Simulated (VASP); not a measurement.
OSZICAR of a VASP run on Os:

File OSZICAR:
```
...
DAV:  13    -0.649386967876E+02    0.82650E-02   -0.13831E-01  1672   0.181E+00    0.852E-01
DAV:  14    -0.649436591121E+02   -0.49623E-02   -0.45160E-02  1528   0.106E+00    0.859E-01
DAV:  15    -0.649426172030E+02    0.10419E-02   -0.14768E-02  1408   0.565E-01    0.674E-01
DAV:  16    -0.649413245217E+02    0.12927E-02   -0.13494E-02  1584   0.456E-01    0.436E-01
DAV:  17    -0.649416146282E+02   -0.29011E-03   -0.88130E-03  1528   0.264E-01    0.305E-01
DAV:  18    -0.649423075254E+02   -0.69290E-03   -0.71684E-03  1172   0.922E-02    0.272E-01
DAV:  19    -0.649429164257E+02   -0.60890E-03   -0.67889E-03  1364   0.876E-02    0.175E-01
DAV:  20    -0.649433831852E+02   -0.46676E-03   -0.48721E-03  1432   0.101E-01    0.678E-02
DAV:  21    -0.649437859464E+02   -0.40276E-03   -0.39682E-03   664   0.341E-02    0.416E-02
DAV:  22    -0.649441270966E+02   -0.34115E-03   -0.33659E-03   736   0.263E-02    0.248E-02
DAV:  23    -0.649443879599E+02   -0.26086E-03   -0.25224E-03   660   0.263E-02    0.932E-03
DAV:  24    -0.649445683765E+02   -0.18042E-03   -0.17528E-03   640   0.219E-02    0.631E-03
DAV:  25    -0.649447127360E+02   -0.14436E-03   -0.13989E-03   592   0.196E-02    0.672E-03
DAV:  26    -0.649448323291E+02   -0.11959E-03   -0.11539E-03   576   0.154E-02    0.112E-02
DAV:  27    -0.649449355448E+02   -0.10322E-03   -0.10176E-03   556   0.109E-02    0.829E-03
DAV:  28    -0.649450141401E+02   -0.78595E-04   -0.78056E-04   556   0.878E-03    0.868E-03
DAV:  29    -0.649450770345E+02   -0.62894E-04   -0.62247E-04   556   0.697E-03    0.873E-03
DAV:  30    -0.649451179753E+02   -0.40941E-04   -0.39655E-04   556   0.682E-03    0.713E-03
DAV:  31    -0.649451434744E+02   -0.25499E-04   -0.24111E-04   544   0.568E-03    0.334E-03
DAV:  32    -0.649451615691E+02   -0.18095E-04   -0.17913E-04   544   0.495E-03    0.278E-03
DAV:  33    -0.649451756708E+02   -0.14102E-04   -0.13769E-04   524   0.448E-03    0.186E-03
DAV:  34    -0.649451874164E+02   -0.11746E-04   -0.11288E-04   520   0.395E-03    0.450E-04
DAV:  35    -0.649451958263E+02   -0.84099E-05   -0.81803E-05   520   0.340E-03
   1 F= -.64945196E+02 E0= -.64945471E+02  d E =-.649452E+02
       N       E                     dE             d eps       ncg     rms          rms(c)
DAV:   1    -0.649958847566E+02   -0.50697E-01   -0.41825E+01   896   0.334E+01    0.107E+00
DAV:   2    -0.650808054000E+02   -0.84921E-01   -0.89230E-01  1408   0.566E+00    0.185E+00
DAV:   3    -0.650286098157E+02    0.52196E-01   -0.50514E-01  1528   0.516E+00    0.134E+00
DAV:   4    -0.650298574140E+02   -0.12476E-02   -0.24913E-02  1236   0.878E-01    0.128E+00
DAV:   5    -0.650335178531E+02   -0.36604E-02   -0.72310E-02  1632   0.148E+00    0.117E+00
DAV:   6    -0.650346285709E+02   -0.11107E-02   -0.74248E-02  1600   0.170E+00    0.977E-01
DAV:   7    -0.650327079532E+02    0.19206E-02   -0.47009E-02  1640   0.144E+00    0.690E-01
DAV:   8    -0.650278303013E+02    0.48777E-02   -0.75056E-03  1524   0.599E-01    0.531E-01
DAV:   9    -0.650267296780E+02    0.11006E-02   -0.14680E-03  1520   0.200E-01    0.427E-01
DAV:  10    -0.650258654705E+02    0.86421E-03   -0.86085E-04  1592   0.143E-01    0.338E-01
DAV:  11    -0.650246827767E+02    0.11827E-02   -0.32312E-03  1608   0.302E-01    0.144E-01
DAV:  12    -0.650244992507E+02    0.18353E-03   -0.11591E-03  1504   0.171E-01    0.535E-02
DAV:  13    -0.650245086827E+02   -0.94320E-05   -0.18374E-04   820   0.539E-02    0.402E-02
DAV:  14    -0.650245030742E+02    0.56085E-05   -0.25069E-04  1168   0.681E-02    0.111E-02
DAV:  15    -0.650245098874E+02   -0.68132E-05   -0.74502E-05   628   0.305E-02
   2 F= -.65024510E+02 E0= -.65024013E+02  d E =-.793141E-01
       N       E                     dE             d eps       ncg     rms          rms(c)
DAV:   1    -0.650262270431E+02   -0.17240E-02   -0.75073E-01   896   0.449E+00    0.151E-01
DAV:   2    -0.650276004984E+02   -0.13735E-02   -0.14761E-02  1448   0.762E-01    0.257E-01
DAV:   3    -0.650267630673E+02    0.83743E-03   -0.86693E-03  1536   0.673E-01    0.196E-01
DAV:   4    -0.650267878520E+02   -0.24785E-04   -0.40745E-04  1160   0.110E-01    0.188E-01
DAV:   5    -0.650268120142E+02   -0.24162E-04   -0.10932E-03  1676   0.187E-01    0.172E-01
DAV:   6    -0.650269528361E+02   -0.14082E-03   -0.17693E-03  1592   0.263E-01    0.143E-01
DAV:   7    -0.650268231087E+02    0.12973E-03   -0.10553E-03  1640   0.225E-01    0.113E-01
DAV:   8    -0.650267677353E+02    0.55373E-04   -0.68040E-05   984   0.582E-02    0.987E-02
DAV:   9    -0.650267401933E+02    0.27542E-04   -0.25833E-05   736   0.269E-02    0.818E-02
DAV:  10    -0.650267258613E+02    0.14332E-04   -0.15800E-05   704   0.194E-02    0.733E-02
DAV:  11    -0.650266994628E+02    0.26398E-04   -0.47007E-05   884   0.347E-02    0.523E-02
DAV:  12    -0.650266925596E+02    0.69032E-05   -0.19747E-05   688   0.213E-02
   3 F= -.65026693E+02 E0= -.65026485E+02  d E =-.814967E-01
       N       E                     dE             d eps       ncg     rms          rms(c)
DAV:   1    -0.650287600803E+02   -0.20606E-02   -0.18860E+00   896   0.709E+00    0.202E-01
DAV:   2    -0.650307165017E+02   -0.19564E-02   -0.24722E-02  1408   0.118E+00    0.233E-01
DAV:   3    -0.650307389253E+02   -0.22424E-04   -0.42542E-03  1664   0.392E-01    0.189E-01
DAV:   4    -0.650305993266E+02    0.13960E-03   -0.27181E-03  1660   0.326E-01    0.171E-01
DAV:   5    -0.650307565279E+02   -0.15720E-03   -0.23662E-03  1696   0.324E-01    0.158E-01
DAV:   6    -0.650304175756E+02    0.33895E-03   -0.20842E-03  1680   0.311E-01    0.162E-02
DAV:   7    -0.650304229483E+02   -0.53727E-05   -0.10030E-04  1096   0.744E-02    0.103E-02
DAV:   8    -0.650304227659E+02    0.18238E-06   -0.82736E-06   576   0.161E-02
   4 F= -.65030423E+02 E0= -.65029953E+02  d E =-.373021E-02
       N       E                     dE             d eps       ncg     rms          rms(c)
DAV:   1    -0.650304303388E+02   -0.73906E-05   -0.61896E-03   896   0.407E-01    0.128E-02
DAV:   2    -0.650304359503E+02   -0.56114E-05   -0.80509E-05  1236   0.701E-02    0.141E-02
DAV:   3    -0.650304352635E+02    0.68673E-06   -0.59191E-06   544   0.224E-02    0.966E-03
DAV:   4    -0.650304363169E+02   -0.10534E-05   -0.97410E-06   508   0.309E-02
   5 F= -.65030436E+02 E0= -.65029974E+02  d E =-.374376E-02
       N       E                     dE             d eps       ncg     rms          rms(c)
DAV:   1    -0.650312709644E+02   -0.83570E-03   -0.22930E-01   896   0.247E+00    0.830E-02
DAV:   2    -0.650313310801E+02   -0.60116E-04   -0.11703E-03  1144   0.346E-01    0.668E-02
DAV:   3    -0.650313966004E+02   -0.65520E-04   -0.12778E-03  1632   0.228E-01    0.812E-02
DAV:   4    -0.650312932505E+02    0.10335E-03   -0.49525E-04  1404   0.142E-01    0.495E-02
DAV:   5    -0.650313143846E+02   -0.21134E-04   -0.26631E-04  1576   0.950E-02    0.372E-02
DAV:   6    -0.650312885603E+02    0.25824E-04   -0.24416E-04  1528   0.108E-01    0.113E-02
DAV:   7    -0.650312869817E+02    0.15786E-05   -0.13069E-05   580   0.331E-02
   6 F= -.65031287E+02 E0= -.65030745E+02  d E =-.850665E-03
       N       E                     dE             d eps       ncg     rms          rms(c)
DAV:   1    -0.650325466159E+02   -0.12581E-02   -0.20628E+00   896   0.742E+00    0.247E-01
DAV:   2    -0.650330283165E+02   -0.48170E-03   -0.98848E-03  1096   0.996E-01    0.195E-01
DAV:   3    -0.650333973995E+02   -0.36908E-03   -0.74384E-03  1648   0.544E-01    0.214E-01
DAV:   4    -0.650327716085E+02    0.62579E-03   -0.37743E-03  1632   0.390E-01    0.138E-01
DAV:   5    -0.650328430179E+02   -0.71409E-04   -0.17013E-03  1584   0.246E-01    0.895E-02
DAV:   6    -0.650326875050E+02    0.15551E-03   -0.15120E-03  1592   0.271E-01    0.297E-02
DAV:   7    -0.650326741732E+02    0.13332E-04   -0.12203E-04  1296   0.846E-02    0.145E-02
DAV:   8    -0.650326722940E+02    0.18792E-05   -0.17480E-05   644   0.296E-02
   7 F= -.65032672E+02 E0= -.65031875E+02  d E =-.223598E-02
       N       E                     dE             d eps       ncg     rms          rms(c)
DAV:   1    -0.650327301641E+02   -0.55991E-04   -0.12925E-01   896   0.186E+00    0.623E-02
DAV:   2    -0.650327565135E+02   -0.26349E-04   -0.59091E-04  1108   0.242E-01    0.503E-02
DAV:   3    -0.650327718927E+02   -0.15379E-04   -0.32830E-04  1400   0.112E-01    0.503E-02
DAV:   4    -0.650327448458E+02    0.27047E-04   -0.23015E-04  1064   0.985E-02    0.361E-02
DAV:   5    -0.650327476017E+02   -0.27559E-05   -0.66500E-05  1084   0.470E-02
   8 F= -.65032748E+02 E0= -.65031874E+02  d E =-.231128E-02
       N       E                     dE             d eps       ncg     rms          rms(c)
DAV:   1    -0.650326242162E+02    0.12063E-03   -0.13120E-01   896   0.188E+00    0.476E-02
DAV:   2    -0.650329747683E+02   -0.35055E-03   -0.36330E-03  1416   0.345E-01    0.125E-01
DAV:   3    -0.650327034612E+02    0.27131E-03   -0.18825E-03  1536   0.315E-01    0.877E-02
DAV:   4    -0.650327115683E+02   -0.81071E-05   -0.82856E-05   920   0.497E-02
   9 F= -.65032712E+02 E0= -.65031905E+02  d E =0.360334E-04
       N       E                     dE             d eps       ncg     rms          rms(c)
DAV:   1    -0.650327723468E+02   -0.68886E-04   -0.33843E-02   896   0.955E-01    0.818E-02
DAV:   2    -0.650329239982E+02   -0.15165E-03   -0.13997E-03  1480   0.209E-01    0.677E-02
DAV:   3    -0.650330231836E+02   -0.99185E-04   -0.42407E-03  1624   0.404E-01    0.849E-02
DAV:   4    -0.650328017232E+02    0.22146E-03   -0.13510E-03  1560   0.230E-01    0.125E-02
DAV:   5    -0.650328012933E+02    0.42989E-06   -0.64595E-05   996   0.475E-02
  10 F= -.65032801E+02 E0= -.65031969E+02  d E =-.536916E-04
```

Task: Which electronic solver shows in the log?

Result: It is blocked Davidson (ALGO = Normal, or the opening steps of other solvers). The INCAR had ALGO = Normal.

Task: Can the final energy be trusted as converged?

Result: Not without a check with more bands. The calculation finished and met its thresholds for energy and forces, but these don't test whether there are enough bands. It stopped with EDIFF = 1E-5, NELM = 100, NSW = 50 and EDIFFG = -0.03 after 10 ionic steps (PBE GGA, plane waves, VASP's PBE PAW potentials (set 64)).

The cell is a thin slab with vacuum, built from Os (hcp): (001) face. VASP warned that the highest band is occupied at some k-points, so NBANDS should be raised and the energy compared.
